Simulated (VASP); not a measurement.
# LuCd (Pm-3m) in VASP: further runs

The runs below take LuCd through single point, with PBEsol.

Everything below comes from runs of VASP 6.6.1. Logs are shortened: lines on timing, memory, paths and dates and some standing lists are left out, and cuts for length are marked.

**1. The cell of the first run**

It takes space group Pm-3m (No. 221, cubic). The conventional cell has a = 3.591 Å, b = 3.591 Å, c = 3.591 Å, α = 90.00°, β = 90.00°, γ = 90.00°. Lu (site symmetry m-3m) has 8 Cd at 3.11 Å and 6 Lu at 3.59 Å within 4.1 Å. Within 4.1 Å of Cd (site symmetry m-3m) lie 8 Lu at 3.11 Å and 6 Cd at 3.59 Å.

**2. Single point, PBEsol**

INCAR reads:

```
SYSTEM = LuCd
PREC = Accurate ; ENCUT = 600
EDIFF = 1E-6 ; ISMEAR = 0
SIGMA = 0.1 ; LREAL = .FALSE.
LASPH = .TRUE. ; NELM = 120
ALGO = Normal ; ISIF = 2
LWAVE = .FALSE. ; LCHARG = .FALSE.
GGA = PS ; NBANDS = 26
GGA_COMPAT = .FALSE.
```

KPOINTS reads:

```
Automatic mesh
0
G
  6 6 6
  0 0 0
```

POSCAR reads:

```
LuCd
1.0
    3.5909966652      0.0000000000      0.0000000000
    0.0000000000      3.5909966652      0.0000000000
    0.0000000000      0.0000000000      3.5909966652
Lu Cd
1 1
Direct
    0.0000000000      0.0000000000      0.0000000000
    0.5000000000      0.5000000000      0.5000000000
```

Potentials or basis: VASP PAW PBE potentials, release 64 (Lu, Cd).

Launch:

```
$ cat potpaw_PBE.64/Lu/POTCAR potpaw_PBE.64/Cd/POTCAR > POTCAR
$ mpirun -np 1 vasp_std > vasp.out
```

OUTCAR:

```text
SYSTEM = LuCd
   PREC = Accurate
   ENCUT = 600
   EDIFF = 1E-6
   ISMEAR = 0
   LREAL = .FALSE.
   LASPH = .TRUE.
   NELM = 120
   ISIF = 2
   GGA = PS

 ion  position               nearest neighbor table
   1  0.000  0.000  0.000-   2 3.11   2 3.11   2 3.11   2 3.11   2 3.11   2 3.11   2 3.11   2 3.11

   2  0.500  0.500  0.500-   1 3.11   1 3.11   1 3.11   1 3.11   1 3.11   1 3.11   1 3.11   1 3.11

  LATTYP: Found a simple cubic cell.
 ALAT       =     3.5909966652

  Lattice vectors:

 A1 = (   3.5909966652,   0.0000000000,   0.0000000000)
 A2 = (   0.0000000000,   3.5909966652,   0.0000000000)
 A3 = (   0.0000000000,   0.0000000000,   3.5909966652)

Analysis of symmetry for initial positions (statically):
=====================================================================
 Subroutine PRICEL returns:
 Original cell was already a primitive cell.

 Routine SETGRP: Setting up the symmetry group for a
 simple cubic supercell.

 Subroutine GETGRP returns: Found 48 space group operations
 (whereof 48 operations were pure point group operations)
 out of a pool of 48 trial point group operations.

The static configuration has the point symmetry O_h .

Analysis of symmetry for dynamics (positions and initial velocities):
=====================================================================
 Subroutine PRICEL returns:
 Original cell was already a primitive cell.

 Routine SETGRP: Setting up the symmetry group for a
 simple cubic supercell.

 Subroutine GETGRP returns: Found 48 space group operations
 (whereof 48 operations were pure point group operations)
 out of a pool of 48 trial point group operations.

The dynamic configuration has the point symmetry O_h .

 Subroutine INISYM returns: Found 48 space group operations
 (whereof 48 operations are pure point group operations),
 and found     1 'primitive' translations

----------------------------------------------------------------------------------------

                                     Primitive cell

  volume of cell :      46.3068

  direct lattice vectors                    reciprocal lattice vectors
     3.590996665  0.000000000  0.000000000     0.278474221  0.000000000  0.000000000
     0.000000000  3.590996665  0.000000000     0.000000000  0.278474221  0.000000000
     0.000000000  0.000000000  3.590996665     0.000000000  0.000000000  0.278474221

  length of vectors
     3.590996665  3.590996665  3.590996665     0.278474221  0.278474221  0.278474221

  position of ions in fractional coordinates (direct lattice)
     0.000000000  0.000000000  0.000000000
     0.500000000  0.500000000  0.500000000

  ion indices of the primitive-cell ions
   primitive index   ion index
                 1           1
                 2           2

----------------------------------------------------------------------------------------

 KPOINTS: Automatic mesh

Automatic generation of k-mesh.
 Grid dimensions read from file:
 generate k-points for:    6    6    6

 Generating k-lattice:

  Cartesian coordinates                     Fractional coordinates (reciprocal lattice)
     0.046412370  0.000000000  0.000000000     0.166666667  0.000000000  0.000000000
     0.000000000  0.046412370  0.000000000     0.000000000  0.166666667  0.000000000
     0.000000000  0.000000000  0.046412370     0.000000000  0.000000000  0.166666667

  Length of vectors
     0.046412370  0.046412370  0.046412370

  Shift w.r.t. Gamma in fractional coordinates (k-lattice)
     0.000000000  0.000000000  0.000000000

 Subroutine IBZKPT returns following result:
 ===========================================

 Found     20 irreducible k-points:

 Following reciprocal coordinates:
            Coordinates               Weight
  0.000000  0.000000  0.000000      1.000000
  0.166667  0.000000  0.000000      6.000000
  0.333333  0.000000  0.000000      6.000000
  0.500000  0.000000  0.000000      3.000000
  0.166667  0.166667  0.000000     12.000000
  0.333333  0.166667  0.000000     24.000000
[... 12 lines left out ...]
  0.500000  0.500000  0.333333      6.000000
  0.500000  0.500000  0.500000      1.000000
   k-points           NKPTS =     20   k-points in BZ     NKDIM =     20   number of bands    NBANDS=     26
   number of dos      NEDOS =    301   number of ions     NIONS =      2
   total plane-waves  NPLWV =  27000
   dimension x,y,z NGX =    30 NGY =   30 NGZ =   30
   dimension x,y,z NGXF=    60 NGYF=   60 NGZF=   60
   ions per type =               1   1
   NGX,Y,Z   is equivalent  to a cutoff of  13.89, 13.89, 13.89 a.u.
   NGXF,Y,Z  is equivalent  to a cutoff of  27.78, 27.78, 27.78 a.u.
 SYSTEM =  LuCd
   PREC   = accura    normal or accurate (medium, high low for compatibility)
   ISTART =      0    job   : 0-new  1-cont  2-samecut
   ICHARG =      2    charge: 1-file 2-atom 10-const
   ISPIN  =      1    spin polarized calculation?
   LNONCOLLINEAR =      F non collinear calculations
   LSORBIT =      F    spin-orbit coupling
   LASPH  =      T    aspherical Exc in radial PAW
   ENCUT  =  600.0 eV  44.10 Ry    6.64 a.u.   7.17  7.17  7.17*2*pi/ulx,y,z
   NELM   =    120;   NELMIN=  2; NELMDL= -5     # of ELM steps
   EDIFF  = 0.1E-05   stopping-criterion for ELM
   LREAL  =      F    real-space projection
   EDIFFG = 0.1E-04   stopping-criterion for IOM
   NSW    =      0    number of steps for IOM
   IBRION =     -1    ionic relax: 0-MD 1-quasi-New 2-CG
   NFREE  =      0    steps in history (QN), initial steepest desc. (CG)
   ISIF   =      2    stress and relaxation
   ISYM   =      2    0-nonsym 1-usesym 2-fastsym
   POTIM  = 0.5000    time-step for ionic-motion
   TEBEG  =    0.0;   TEEND  =   0.0 temperature during run
   PSTRESS=    0.0 pullay stress
   NELECT =      37.0000    total number of electrons
   NUPDOWN=      -1.0000    fix difference up-down
   EMIN   =  10.00;   EMAX   =-10.00  energy-range for DOS
   EFERMI =   0.00;   METHOD = LEGACY
   ISMEAR =     0;   SIGMA  =   0.10  broadening in eV -4-tet -1-fermi 0-gaus
   EFERMI_NEDOS =   21; number of points for ismear=-14 and -15
   IALGO  =     38    algorithm
   IMIX   =      4    mixing-type and parameters
     AMIX     =   0.40;   BMIX     =  1.00
     AMIX_MAG =   1.60;   BMIX_MAG =  1.00
  volume/ion in A,a.u.               =      23.15       156.25
  Fermi-wavevector in a.u.,A,eV,Ry     =   1.519126  2.870731 31.398752  2.307743
  Thomas-Fermi vector in A             =   2.628154
   LORBIT       =      0    0 simple, 1 ext, 2 COOP (PROOUT), +10 PAW based schemes
   GGA     = PS    functional components
   LHFCALC =     F    Hartree Fock is set to
   AEXX    =    0.0000 exact exchange contribution
   IVDW    =     0    specifies the selected vdW correction
   LEPSILON=     F    determine dielectric tensor
   LRPA    =     F    only Hartree local field effects (RPA)
 non-spin polarized calculation
 Gauss-broadening in eV      SIGMA  =   0.10
  energy-cutoff  :      600.00
  volume of cell :       46.31
 maximum number of plane-waves:      1568
 NGX is ok and might be reduce to    30
   NGX = 15   NGY = 15   NGZ = 15

 number of electron      37.0000002 magnetization

 Free energy of the ion-electron system (eV)
  ---------------------------------------------------
  ext. energy  EPLUGINS =         0.00000000
  ---------------------------------------------------
  free energy    TOTEN  =        -6.77770426 eV

  energy without entropy =       -6.76789023  energy(sigma->0) =       -6.77279724

 E-fermi :   2.9379     XC(G=0): -11.4416

 val. band max:        2.9155585307   @ k =   0.1667   0.1667   0.0000
 cond. band min:       2.9993598281   @ k =   0.1667   0.1667   0.1667
 fundamental gap:      0.0838012974
 Fermi energy:         2.9379062869

 k-point     1 :       0.0000    0.0000    0.0000
  band No.  band energies     occupation
      1     -53.6907      2.00000
      2     -24.2758      2.00000
      3     -24.2758      2.00000
      4     -24.2758      2.00000
      5      -6.0456      2.00000
      6      -6.0456      2.00000
[... 18 lines left out ...]
     25       7.6732      0.00000
     26      11.6737      0.00000

 k-point     2 :       0.1667    0.0000    0.0000
  band No.  band energies     occupation
      1     -53.6892      2.00000
      2     -24.3250      2.00000
      3     -24.2722      2.00000
      4     -24.2722      2.00000
      5      -6.0238      2.00000
      6      -5.9531      2.00000
[... 18 lines left out ...]
     25       9.5516      0.00000
     26      12.9703      0.00000

 k-point     3 :       0.3333    0.0000    0.0000
  band No.  band energies     occupation
      1     -53.6863      2.00000
      2     -24.4218      2.00000
      3     -24.2650      2.00000
      4     -24.2650      2.00000
      5      -5.9799      2.00000
      6      -5.7745      2.00000
[... 18 lines left out ...]
     25      11.7509      0.00000
     26      12.3020      0.00000

 k-point     4 :       0.5000    0.0000    0.0000
  band No.  band energies     occupation
      1     -53.6848      2.00000
      2     -24.4694      2.00000
      3     -24.2614      2.00000
      4     -24.2614      2.00000
      5      -5.9577      2.00000
      6      -5.7562      2.00000
[... 18 lines left out ...]
     25      12.6860      0.00000
     26      13.6635      0.00000
[... 380 lines left out ...]
      1     -53.6763      2.00000
      2     -24.4331      2.00000
      3     -24.3837      2.00000
      4     -24.3835      2.00000
      5      -5.9653      2.00000
      6      -5.8747      2.00000
[... 18 lines left out ...]
     25      11.0943      0.00000
     26      11.3299      0.00000

 k-point    19 :       0.5000    0.5000    0.3333
  band No.  band energies     occupation
      1     -53.6749      2.00000
      2     -24.4281      2.00000
      3     -24.4281      2.00000
      4     -24.3791      2.00000
      5      -5.9544      2.00000
      6      -5.8864      2.00000
[... 18 lines left out ...]
     25       9.0969      0.00000
     26      12.1987      0.00000

 k-point    20 :       0.5000    0.5000    0.5000
  band No.  band energies     occupation
      1     -53.6734      2.00000
      2     -24.4237      2.00000
      3     -24.4237      2.00000
      4     -24.4237      2.00000
      5      -5.9041      2.00000
      6      -5.9041      2.00000
[... 18 lines left out ...]
     25       8.8771      0.00000
     26       9.3492      0.00000

------------------------ aborting loop because EDIFF is reached ----------------------------------------

  FORCE on cell =-STRESS in cart. coord.  units (eV):
  Direction    XX          YY          ZZ          XY          YZ          ZX
  --------------------------------------------------------------------------------------
  -------------------------------------------------------------------------------------
  Total        0.3708639      0.3708639      0.3708639     -0.0000000     -0.0000000     -0.0000000
  in kB       12.8315802     12.8315802     12.8315802     -0.0000000     -0.0000000     -0.0000000
  external PRESSURE =      12.8315802 kB  Pullay stress =       0.0000000 kB

 VOLUME and BASIS-vectors are now :
 -----------------------------------------------------------------------------
  energy-cutoff  :      600.00
  volume of cell :       46.31
      direct lattice vectors                 reciprocal lattice vectors
     3.590996665  0.000000000  0.000000000     0.278474221  0.000000000  0.000000000
     0.000000000  3.590996665  0.000000000     0.000000000  0.278474221  0.000000000
     0.000000000  0.000000000  3.590996665     0.000000000  0.000000000  0.278474221

 POSITION                                       TOTAL-FORCE (eV/Angst)
 -----------------------------------------------------------------------------------
      0.00000      0.00000      0.00000         0.000000      0.000000      0.000000
      1.79550      1.79550      1.79550         0.000000      0.000000      0.000000
 -----------------------------------------------------------------------------------
    total drift:                                0.000000      0.000000     -0.000000

  FREE ENERGIE OF THE ION-ELECTRON SYSTEM (eV)
  ---------------------------------------------------
  free  energy   TOTEN  =        -6.7777042594 eV

  energy  without entropy=       -6.7678902268  energy(sigma->0) =       -6.77279724
```

Run time: 58 s. Hardware: 1 thread of Intel Xeon (Emerald Rapids), shared host; peak memory 0.19 GiB.

Results:

```yaml
Free_energy: -6.7777 eV
Pressure: 1.3 GPa
Band_gap_on_the_k_mesh: zero (an odd number of electrons rules out a gap without spin polarisation)
```

Caveat: the PAW data sets were made with another functional, which shifts forces and pressure a little; spin-orbit coupling is left out, which moves the levels of the heavy elements.

**3. Single point, PBEsol**

This run uses another cell than the first one, of 23.86 Å³/atom.

INCAR reads:

```
  PREC = Accurate
  ENCUT = 600
  EDIFF = 1E-6
  ISMEAR = 0
  SIGMA = 0.1
  LREAL = False
  LASPH = True
  NELM = 120
  ALGO = Normal
  ISIF = 2
  LWAVE = False
  LCHARG = True
  GGA = PS
  LELF = True
  LVHAR = True
  NBANDS = 26
  GGA_COMPAT = False
```

KPOINTS reads:

```
Automatic mesh
0
Gamma
  6 6 6
```

POSCAR reads:

```
LuCd
1.0
    3.6270895023      0.0000000000      0.0000000000
    0.0000000000      3.6270895023      0.0000000000
    0.0000000000      0.0000000000      3.6270895023
Lu Cd
1 1
Direct
    0.0000000000      0.0000000000      0.0000000000
    0.5000000000      0.5000000000      0.5000000000
```

Potentials or basis: VASP PAW PBE potentials, release 64 (Lu, Cd).

Launch:

```
$ cat potpaw_PBE.64/Lu/POTCAR potpaw_PBE.64/Cd/POTCAR > POTCAR
$ mpirun -np 1 vasp_std > vasp.out
```

Wall time 34 s (1 thread of Intel Xeon 8481C, shared host); peak memory 0.2 GiB.

The run converged. Its results:

```yaml
Free_energy: -6.7798 eV
Pressure: -0.9 GPa
Band_gap_on_the_k_mesh: zero (an odd number of electrons rules out a gap without spin polarisation)
```

Levels at points of the mesh, in eV from the Fermi level:
```
           k point  band 15  band 16  band 17  band 18  band 19  band 20  band 21  band 22  band 23  band 24
(0.00, 0.00, 0.00)    -5.38    -5.38    -5.36     0.22     0.22     4.37     4.37     4.37     4.60     4.60
(0.50, 0.00, 0.00)    -5.35    -5.35    -4.30    -4.22     0.35     1.44     1.44     4.29     5.35     8.65
(0.50, 0.50, 0.00)    -5.35    -5.35    -3.65    -0.72    -0.72    -0.18     3.06     3.06     5.61     5.92
(0.50, 0.50, 0.50)    -5.36    -5.36    -1.84    -1.84    -1.84     0.43     4.56     4.56     4.56     5.76
```

Caveat: the PAW data sets were made with another functional, which shifts forces and pressure a little; spin-orbit coupling is left out, which moves the levels of the heavy elements.

**4. Single point, PBEsol**

This run uses another cell than the first one, of 23.51 Å³/atom.

INCAR reads:

```
ALGO     = Normal         # electronic algorithm
EDIFF    = 1E-6           # SCF threshold, eV
ENCUT    = 600            # plane-wave cutoff, eV
GGA      = PS             # functional
GGA_COMPAT= F            
ISIF     = 2              # what is computed and relaxed
ISMEAR   = 0              # smearing method
LASPH    = T              # aspherical terms in the spheres
LCHARG   = F              # write CHGCAR
LREAL    = F              # projectors in reciprocal space
LWAVE    = F              # write WAVECAR
NBANDS   = 26             # bands
NELM     = 120            # most SCF steps
PREC     = Accurate       # precision mode
SIGMA    = 0.1            # smearing width, eV
```

KPOINTS reads:

```
k-points
0
Gamma
  6 6 6
```

POSCAR reads:

```
LuCd
1.0
    3.6091333196      0.0000000000      0.0000000000
    0.0000000000      3.6091333196      0.0000000000
    0.0000000000      0.0000000000      3.6091333196
Lu Cd
1 1
Direct
    0.0000000000      0.0000000000      0.0000000000
    0.5000000000      0.5000000000      0.5000000000
```

Launch:

```
$ cat potpaw_PBE.64/Lu/POTCAR potpaw_PBE.64/Cd/POTCAR > POTCAR
$ mpirun -np 1 vasp_std > vasp.out
```

Wall time 27 s (1 thread of Intel Xeon 8481C, shared host); peak memory 0.19 GiB.

It converged, with:

- Free energy: -6.7811 eV
- Pressure: 0.2 GPa
- Band gap on the k mesh: zero (an odd number of electrons rules out a gap without spin polarisation)

Levels at points of the mesh, in eV from the Fermi level:
| k point | band 17 | band 18 | band 19 | band 20 | band 21 | band 22 |
| --- | --- | --- | --- | --- | --- | --- |
| (0.00, 0.00, 0.00) | -5.33 | 0.21 | 0.21 | 4.43 | 4.43 | 4.43 |
| (0.50, 0.00, 0.00) | -4.33 | -4.23 | 0.33 | 1.45 | 1.45 | 4.35 |
| (0.50, 0.50, 0.00) | -3.68 | -0.72 | -0.72 | -0.16 | 3.10 | 3.10 |
| (0.50, 0.50, 0.50) | -1.88 | -1.88 | -1.88 | 0.48 | 4.65 | 4.65 |

Caveat: the PAW data sets were made with another functional, which shifts forces and pressure a little; spin-orbit coupling is left out, which moves the levels of the heavy elements.

**5. Overview**

```tsv
cell	gap on the mesh (eV)	pressure (GPa)
a = 3.591 Å, 2 atoms	none	1.3
a = 3.627 Å, 2 atoms	none	-0.9
a = 3.609 Å, 2 atoms	none	0.2
```

Alike in all rows: task single point; level PBEsol; potentials or basis VASP PAW PBE potentials, release 64 (Lu, Cd); no spin polarisation; k mesh 6 × 6 × 6; cutoff (eV) 600; smearing gaussian 0.1 eV.

Caveats: the PAW data sets were made with another functional, which shifts forces and pressure a little; spin-orbit coupling is left out, which moves the levels of the heavy elements.

Total energies depend on the potentials used, so only differences within one code and one set of settings carry meaning.

The gap in the log of VASP goes by the Fermi energy; the results here count the filled bands.